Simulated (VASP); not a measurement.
Output of a VASP run:

File OSZICAR:
```
       N       E                     dE             d eps       ncg     rms          rms(c)
DAV:   1     0.156139527592E+03    0.15614E+03   -0.92764E+03  2024   0.142E+03
DAV:   2    -0.109242097998E+02   -0.16706E+03   -0.16033E+03  2268   0.500E+02
DAV:   3    -0.203644252576E+02   -0.94402E+01   -0.88769E+01  2976   0.941E+01
DAV:   4    -0.209164572849E+02   -0.55203E+00   -0.54632E+00  3024   0.229E+01
DAV:   5    -0.209373517812E+02   -0.20894E-01   -0.20898E-01  3196   0.369E+00    0.131E+01
DAV:   6    -0.174458180058E+02    0.34915E+01   -0.18181E+01  3144   0.376E+01    0.391E+00
DAV:   7    -0.173256159053E+02    0.12020E+00   -0.71378E-01  2832   0.908E+00    0.234E+00
DAV:   8    -0.173198272486E+02    0.57887E-02   -0.10632E-01  2932   0.371E+00    0.601E-01
DAV:   9    -0.173182443095E+02    0.15829E-02   -0.13626E-02  2860   0.114E+00    0.295E-01
DAV:  10    -0.173185738384E+02   -0.32953E-03   -0.11258E-03  3080   0.423E-01    0.664E-02
DAV:  11    -0.173185433744E+02    0.30464E-04   -0.21276E-04  2792   0.109E-01    0.214E-02
DAV:  12    -0.173185435011E+02   -0.12667E-06   -0.15457E-05  3152   0.522E-02    0.478E-03
DAV:  13    -0.173185433082E+02    0.19293E-06   -0.30677E-07  1584   0.686E-03
   1 F= -.17318543E+02 E0= -.17318726E+02  d E =-.173185E+02
       N       E                     dE             d eps       ncg     rms          rms(c)
DAV:   1    -0.173740861166E+02   -0.55543E-01   -0.20662E+00  2104   0.230E+01    0.208E+00
DAV:   2    -0.173225380178E+02    0.51548E-01   -0.17728E-01  2468   0.646E+00    0.723E-01
DAV:   3    -0.173124722002E+02    0.10066E-01   -0.39143E-02  3456   0.206E+00    0.242E-01
DAV:   4    -0.173133292500E+02   -0.85705E-03   -0.33328E-03  3476   0.478E-01    0.184E-01
DAV:   5    -0.173144178888E+02   -0.10886E-02   -0.27522E-03  3584   0.432E-01    0.695E-02
DAV:   6    -0.173144234217E+02   -0.55329E-05   -0.63658E-05  2292   0.775E-02    0.694E-02
DAV:   7    -0.173144361722E+02   -0.12750E-04   -0.62501E-06  2968   0.249E-02    0.608E-02
DAV:   8    -0.173144485120E+02   -0.12340E-04   -0.38561E-04  3484   0.218E-01    0.102E-01
DAV:   9    -0.173144255124E+02    0.23000E-04   -0.23097E-05  3012   0.582E-02    0.729E-02
DAV:  10    -0.173144153873E+02    0.10125E-04   -0.89812E-06  2972   0.314E-02    0.484E-02
DAV:  11    -0.173144079956E+02    0.73917E-05   -0.17832E-05  2908   0.465E-02    0.107E-02
DAV:  12    -0.173144077026E+02    0.29299E-06   -0.17209E-06  1524   0.157E-02
   2 F= -.17314408E+02 E0= -.17314602E+02  d E =0.413561E-02
       N       E                     dE             d eps       ncg     rms          rms(c)
DAV:   1    -0.173474978944E+02   -0.33090E-01   -0.98374E-01  2120   0.159E+01    0.138E+00
DAV:   2    -0.173237735022E+02    0.23724E-01   -0.90882E-02  2512   0.456E+00    0.506E-01
DAV:   3    -0.173187700487E+02    0.50035E-02   -0.16420E-02  3480   0.135E+00    0.148E-01
DAV:   4    -0.173190684403E+02   -0.29839E-03   -0.22825E-03  3540   0.408E-01    0.128E-01
DAV:   5    -0.173194738368E+02   -0.40540E-03   -0.53633E-04  3784   0.177E-01    0.502E-02
DAV:   6    -0.173195525147E+02   -0.78678E-04   -0.28999E-04  3500   0.142E-01    0.218E-02
DAV:   7    -0.173195494932E+02    0.30215E-05   -0.50564E-05  2972   0.693E-02    0.640E-03
DAV:   8    -0.173195488850E+02    0.60820E-06   -0.19172E-06  1812   0.167E-02
   3 F= -.17319549E+02 E0= -.17319735E+02  d E =-.100558E-02
```

### OUTCAR
```
------------------------ aborting loop because EDIFF is reached ----------------------------------------
  FORCE on cell =-STRESS in cart. coord.  units (eV):
  Direction    XX          YY          ZZ          XY          YZ          ZX
  --------------------------------------------------------------------------------------
  Total       -0.0014215     -0.0014215     -0.0014215      0.0000000      0.0000000      0.0000000
  in kB       -0.1026916     -0.1026916     -0.1026916      0.0000000      0.0000000      0.0000000
  external PRESSURE =      -0.1026916 kB  Pullay stress =       0.0000000 kB
  volume of cell :       22.18
      direct lattice vectors                 reciprocal lattice vectors
    -0.000000000  2.229956412  2.229956412    -0.224219629  0.224219629  0.224219629
     2.229956412  0.000000000  2.229956412     0.224219629 -0.224219629  0.224219629
     2.229956412  2.229956412  0.000000000     0.224219629  0.224219629 -0.224219629
  FREE ENERGIE OF THE ION-ELECTRON SYSTEM (eV)
  ---------------------------------------------------
  free  energy   TOTEN  =       -17.3195488850 eV

  energy  without entropy=      -17.3201074600  energy(sigma->0) =      -17.31973508

 reached required accuracy - stopping structural energy minimisation
```
(Selected blocks of OUTCAR.)

File POSCAR:
```
NbC
1
    0.0000000000     2.2350000000     2.2350000000
    2.2350000000     0.0000000000     2.2350000000
    2.2350000000     2.2350000000     0.0000000000
Nb C
1 1
Direct
  0.0000000000   0.0000000000   0.0000000000
  0.5000000000   0.5000000000   0.5000000000
```

### Question
Write an INCAR and KPOINTS that could have produced this output.

### Answer
This is not unique; one that fits is the input of the run itself, vdW-DF-cx, plane waves, VASP's PBE PAW potentials (set 64).

**KPOINTS**
```
Automatic mesh
0
Gamma
13 13 13
0 0 0
```

### INCAR
```
! general
SYSTEM  =NbC
PREC    =Accurate
ENCUT   =520
LREAL   =.False.
LASPH   =.True.

! electronic loop
EDIFF   =1E-6
NELM    =100
ALGO    =Normal
LMAXMIX =4

! smearing
ISMEAR  =1
SIGMA   =0.1

! functional
GGA     =CX
LUSE_VDW=.True.
AGGAC   =0.0

! ions
IBRION  =2
NSW     =60
ISIF    =3
EDIFFG  =-0.01

! output
LWAVE   =.False.
LCHARG  =.False.
```

POTCAR, in this order: Nb_sv C (PBE.64 set). Program: vasp_std.

The compound is NbC in the rock salt structure. This run relaxes it. Symmetry was kept, so distortions that lower it aren't found. The electron count is odd and the run is not spin-polarised, which forces a metal.
